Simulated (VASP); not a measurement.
Computed with PBE GGA, VASP's PBE PAW potentials (set 64) (plane waves; VASP).

The input files of a VASP run:

**KPOINTS**
```
Automatic mesh
0
Gamma
11 11 1
0 0 0
```

### INCAR
```
ALGO  =  Normal
DIPOL  =  0.5 0.5 0.5
EDIFF  =  1E-5
EDIFFG  =  -0.03
ENCUT  =  400
GGA  =  PE
IBRION  =  2
IDIPOL  =  3
ISIF  =  2
ISMEAR  =  1
LASPH  =  .TRUE.
LCHARG  =  .FALSE.
LDIPOL  =  .TRUE.
LMAXMIX  =  4
LREAL  =  .FALSE.
LWAVE  =  .TRUE.
NELM  =  100
NELMIN  =  4
NSW  =  50
PREC  =  Normal
SIGMA  =  0.1
SYSTEM  =  Cd(001) slab
```

POSCAR:
```
Cd(001) slab
1
    3.0048406256     0.0000000000     0.0000000000
   -1.5024203128     2.6022686153     0.0000000000
    0.0000000000     0.0000000000    27.6152562485
Cd
4
Direct
  0.6666670000   0.3333330000   0.4464560000
  0.3333330000   0.6666670000   0.3393670000
  0.6666670000   0.3333330000   0.6606330000
  0.3333330000   0.6666670000   0.5535440000
```

POTCAR, in this order: Cd (PBE.64 set). Program: vasp_std.

The run wrote:

**OSZICAR**
```
       N       E                     dE             d eps       ncg     rms          rms(c)
DAV:   1     0.302417894620E+03    0.30242E+03   -0.20187E+04   980   0.120E+03
DAV:   2     0.912024372448E+01   -0.29330E+03   -0.28523E+03   996   0.353E+02
DAV:   3    -0.284563059168E+01   -0.11966E+02   -0.11664E+02   992   0.783E+01
DAV:   4    -0.293555139498E+01   -0.89921E-01   -0.89851E-01   960   0.635E+00
DAV:   5    -0.293680325539E+01   -0.12519E-02   -0.12516E-02  1076   0.541E-01    0.519E+00
DAV:   6    -0.277876276816E+01    0.15804E+00   -0.53736E-01   944   0.697E+00    0.421E+00
DAV:   7    -0.277223174551E+01    0.65310E-02   -0.62690E-02   932   0.191E+00    0.206E+00
DAV:   8    -0.277340772514E+01   -0.11760E-02   -0.86404E-03   924   0.977E-01    0.137E-01
DAV:   9    -0.277352274560E+01   -0.11502E-03   -0.27268E-04  1028   0.155E-01    0.655E-02
DAV:  10    -0.277360830047E+01   -0.85555E-04   -0.15408E-04   928   0.110E-01    0.721E-03
DAV:  11    -0.277361275301E+01   -0.44525E-05   -0.44486E-06   568   0.248E-02
   1 F= -.27736128E+01 E0= -.27738148E+01  d E =-.277361E+01
       N       E                     dE             d eps       ncg     rms          rms(c)
DAV:   1    -0.277479377879E+01   -0.11855E-02   -0.74562E-01   896   0.523E+00    0.594E-02
DAV:   2    -0.277509929613E+01   -0.30552E-03   -0.31705E-03   968   0.366E-01    0.229E-02
DAV:   3    -0.277509791652E+01    0.13796E-05   -0.36975E-05   956   0.417E-02    0.165E-02
DAV:   4    -0.277510380852E+01   -0.58920E-05   -0.56058E-06   492   0.243E-02
   2 F= -.27751038E+01 E0= -.27752825E+01  d E =-.149106E-02
       N       E                     dE             d eps       ncg     rms          rms(c)
DAV:   1    -0.277597496235E+01   -0.87705E-03   -0.67187E+00   896   0.157E+01    0.182E-01
DAV:   2    -0.277869973765E+01   -0.27248E-02   -0.28838E-02   964   0.112E+00    0.712E-02
DAV:   3    -0.277866272264E+01    0.37015E-04   -0.35372E-04  1028   0.122E-01    0.503E-02
DAV:   4    -0.277865215078E+01    0.10572E-04   -0.45061E-05   952   0.658E-02    0.203E-02
DAV:   5    -0.277865420309E+01   -0.20523E-05   -0.14337E-05   552   0.269E-02
   3 F= -.27786542E+01 E0= -.27787525E+01  d E =-.504145E-02
       N       E                     dE             d eps       ncg     rms          rms(c)
DAV:   1    -0.276980398747E+01    0.88482E-02   -0.26968E+01   896   0.314E+01    0.395E-01
DAV:   2    -0.278120025505E+01   -0.11396E-01   -0.12073E-01   984   0.241E+00    0.152E-01
DAV:   3    -0.278105707251E+01    0.14318E-03   -0.14223E-03  1004   0.243E-01    0.101E-01
DAV:   4    -0.278100210478E+01    0.54968E-04   -0.16610E-04   980   0.107E-01    0.426E-02
DAV:   5    -0.278099850388E+01    0.36009E-05   -0.60007E-05   956   0.475E-02
   4 F= -.27809985E+01 E0= -.27810106E+01  d E =-.738575E-02
       N       E                     dE             d eps       ncg     rms          rms(c)
DAV:   1    -0.278094456852E+01    0.57536E-04   -0.37926E-01   896   0.368E+00    0.349E-02
DAV:   2    -0.278109604589E+01   -0.15148E-03   -0.15736E-03   992   0.258E-01    0.201E-02
DAV:   3    -0.278109393019E+01    0.21157E-05   -0.17431E-05   628   0.269E-02    0.149E-02
DAV:   4    -0.278109280395E+01    0.11262E-05   -0.56577E-06   508   0.190E-02
   5 F= -.27810928E+01 E0= -.27811071E+01  d E =-.748005E-02
       N       E                     dE             d eps       ncg     rms          rms(c)
DAV:   1    -0.278087330815E+01    0.22062E-03   -0.49971E-01   896   0.423E+00    0.491E-02
DAV:   2    -0.278107215436E+01   -0.19885E-03   -0.21272E-03   964   0.299E-01    0.202E-02
DAV:   3    -0.278107047469E+01    0.16797E-05   -0.25938E-05   864   0.335E-02    0.145E-02
DAV:   4    -0.278106983039E+01    0.64429E-06   -0.51140E-06   532   0.219E-02
   6 F= -.27810698E+01 E0= -.27810898E+01  d E =-.745708E-02
       N       E                     dE             d eps       ncg     rms          rms(c)
DAV:   1    -0.278104067368E+01    0.29801E-04   -0.15180E-01   896   0.233E+00    0.265E-02
DAV:   2    -0.278110098554E+01   -0.60312E-04   -0.64478E-04   996   0.164E-01    0.102E-02
DAV:   3    -0.278110027998E+01    0.70556E-06   -0.74438E-06   556   0.181E-02    0.711E-03
DAV:   4    -0.278110017919E+01    0.10079E-06   -0.16597E-06   496   0.112E-02
   7 F= -.27811002E+01 E0= -.27811168E+01  d E =-.748743E-02
       N       E                     dE             d eps       ncg     rms          rms(c)
DAV:   1    -0.278133843792E+01   -0.23816E-03   -0.10910E+00   896   0.623E+00    0.744E-02
DAV:   2    -0.278182203279E+01   -0.48359E-03   -0.51658E-03   964   0.456E-01    0.295E-02
DAV:   3    -0.278182095319E+01    0.10796E-05   -0.72920E-05  1016   0.543E-02    0.227E-02
DAV:   4    -0.278182021630E+01    0.73688E-06   -0.52812E-06   528   0.241E-02
   8 F= -.27818202E+01 E0= -.27818326E+01  d E =-.720037E-03
       N       E                     dE             d eps       ncg     rms          rms(c)
DAV:   1    -0.277908404806E+01    0.27369E-02   -0.98331E+00   896   0.187E+01    0.236E-01
DAV:   2    -0.278355888333E+01   -0.44748E-02   -0.47402E-02   964   0.141E+00    0.870E-02
DAV:   3    -0.278352780236E+01    0.31081E-04   -0.66353E-04  1036   0.168E-01    0.662E-02
DAV:   4    -0.278351092759E+01    0.16875E-04   -0.32970E-05   700   0.559E-02    0.410E-02
DAV:   5    -0.278350518365E+01    0.57439E-05   -0.49470E-05   944   0.419E-02
   9 F= -.27835052E+01 E0= -.27835610E+01  d E =-.240500E-02
       N       E                     dE             d eps       ncg     rms          rms(c)
DAV:   1    -0.276516903637E+01    0.18342E-01   -0.39521E+01   896   0.377E+01    0.537E-01
DAV:   2    -0.278425529217E+01   -0.19086E-01   -0.20124E-01   960   0.311E+00    0.190E-01
DAV:   3    -0.278416263268E+01    0.92659E-04   -0.28165E-03  1028   0.366E-01    0.132E-01
DAV:   4    -0.278411226216E+01    0.50371E-04   -0.92788E-05   960   0.821E-02    0.965E-02
DAV:   5    -0.278406484491E+01    0.47417E-04   -0.20703E-04   936   0.914E-02    0.188E-02
DAV:   6    -0.278406864139E+01   -0.37965E-05   -0.19914E-05   620   0.318E-02
  10 F= -.27840686E+01 E0= -.27843296E+01  d E =-.296846E-02
```

**OUTCAR**
```
------------------------ aborting loop because EDIFF is reached ----------------------------------------
  FORCE on cell =-STRESS in cart. coord.  units (eV):
  Direction    XX          YY          ZZ          XY          YZ          ZX
  --------------------------------------------------------------------------------------
  Total       -0.6522032     -0.6522033     -0.4164568      0.0000000      0.0000000      0.0000000
  in kB       -4.8391697     -4.8391708     -3.0899957      0.0000000      0.0000000      0.0000000
  external PRESSURE =      -4.2561121 kB  Pullay stress =       0.0000000 kB
  volume of cell :      215.93
      direct lattice vectors                 reciprocal lattice vectors
     3.004840626  0.000000000  0.000000000     0.332796352  0.192140042  0.000000000
    -1.502420313  2.602268615  0.000000000     0.000000000  0.384280083  0.000000000
     0.000000000  0.000000000 27.615256248     0.000000000  0.000000000  0.036211867
 POSITION                                       TOTAL-FORCE (eV/Angst)
 -----------------------------------------------------------------------------------
      1.50242      0.86742     12.39856        -0.000000     -0.000000     -0.007901
     -0.00000      1.73485      9.45335         0.000000      0.000000     -0.003818
      1.50242      0.86742     18.16190        -0.000000      0.000000      0.003818
     -0.00000      1.73485     15.21670         0.000000      0.000000      0.007901
 -----------------------------------------------------------------------------------
    total drift:                                0.000000      0.000000      0.000000
  FREE ENERGIE OF THE ION-ELECTRON SYSTEM (eV)
  ---------------------------------------------------
  free  energy   TOTEN  =        -2.7840686414 eV

  energy  without entropy=       -2.7848514709  energy(sigma->0) =       -2.78432958

 reached required accuracy - stopping structural energy minimisation
```
(Selected blocks of OUTCAR.)

### CONTCAR
```
Cd(001) slab
   1.00000000000000
     3.0048406256000000    0.0000000000000000    0.0000000000000000
    -1.5024203128000000    2.6022686152999999    0.0000000000000000
     0.0000000000000000    0.0000000000000000   27.6152562484999997
  Cd
     4
Direct
     0.6666669999999968    0.3333330000000032    0.4489749949663374
     0.3333330000000032    0.6666669999999968    0.3423235701147316
     0.6666669999999968    0.3333330000000032    0.6576764298852682
     0.3333330000000032    0.6666669999999968    0.5510250050336626
```

### OUTCAR
```
 val. band max:       -1.2390394856   @ k =   0.3636   0.2727   0.0000

 cond. band min:      -0.9505446237   @ k =   0.3636   0.1818   0.0000


 Fermi energy:        -1.2101569673

 k-point     1 :       0.0000    0.0000    0.0000
  band No.  band energies     occupation
      1     -10.7847      2.00000
      2     -10.6731      2.00000
      3     -10.5932      2.00000
      4     -10.5745      2.00000
      5     -10.2445      2.00000
      6     -10.2444      2.00000
      7     -10.2210      2.00000
      8     -10.2210      2.00000
      9     -10.1102      2.00000
     10     -10.1102      2.00000
     11     -10.1096      2.00000
     12     -10.1096      2.00000
     13      -9.6985      2.00000
     14      -9.6985      2.00000
     15      -9.5907      2.00000
     16      -9.5907      2.00000
     17      -9.5155      2.00000
     18      -9.5155      2.00000
     19      -9.5005      2.00000
     20      -9.5005      2.00000
     21      -9.3590      2.00000
     22      -8.4174      2.00000
     23      -7.2363      2.00000
     24      -5.4694      2.00000
     25      -3.0780      2.00000
     26      -0.7489     -0.00000
     27       1.3882      0.00000
     28       2.5535      0.00000

 k-point     2 :       0.0909    0.0000    0.0000
  band No.  band energies     occupation
      1     -10.7071      2.00000
      2     -10.5964      2.00000
      3     -10.5171      2.00000
      4     -10.5027      2.00000
      5     -10.2723      2.00000
      6     -10.2477      2.00000
      7     -10.1735      2.00000
      8     -10.1516      2.00000
      9     -10.1383      2.00000
     10     -10.1362      2.00000
     11     -10.0402      2.00000
     12     -10.0394      2.00000
     13      -9.7698      2.00000
     14      -9.7183      2.00000
     15      -9.6919      2.00000
     16      -9.6029      2.00000
     17      -9.6022      2.00000
     18      -9.5891      2.00000
     19      -9.5247      2.00000
     20      -9.5051      2.00000
...
```

The cell is a thin slab with vacuum, built from Cd (hcp): (001) face.
